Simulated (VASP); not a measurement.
Consider the following.

```
CELL_PARAMETERS angstrom
      5.80353     0.00000     0.00000
      0.00000     8.10226     0.00000
      0.00000     0.00000     5.68506
ATOMIC_POSITIONS crystal
  La 0.95712 0.25100 0.01371
  La 0.04464 0.75108 0.98889
  La 0.54730 0.74531 0.51346
  La 0.45922 0.24940 0.49028
  Sc 0.49696 0.99704 0.00166
  Sc 0.00255 0.00280 0.49412
  Sc 0.00320 0.50508 0.49783
  Sc 0.49968 0.49673 0.99989
  O  0.53084 0.24666 0.90056
  O  0.45991 0.74533 0.09598
  O  0.96648 0.74879 0.39691
  O  0.03243 0.25112 0.60288
  O  0.30245 0.95139 0.70497
  O  0.70394 0.05454 0.29163
  O  0.20468 0.05337 0.20388
  O  0.79422 0.94754 0.79657
  O  0.79441 0.55746 0.79641
  O  0.20094 0.44492 0.20838
  O  0.70190 0.44584 0.29481
  O  0.29714 0.55459 0.70720
```

All values below come from PBE GGA, VASP's PBE PAW potentials (set 64) (plane waves; VASP). Run with LREAL = Auto, 400 eV cut-off, 4×3×4 Γ-centred mesh, Gaussian smearing of 0.010 eV, potentials La Sc_sv O.

At this cut-off the stress carries a Pulay error, which pulls relaxed volumes low.

Q: Give the stress tensor in GPa (positive for a compressed cell).

A: 
```
-1.99   0.07   0.06
 0.07  -1.80  -0.05
 0.06  -0.05  -1.87
```
The pressure is its mean diagonal, -1.89 GPa.

The structure comes from a computed database's LaScO3 entry; how it stands against other phases isn't given here. The cell was not relaxed at this level, atoms are displaced from their ideal sites.
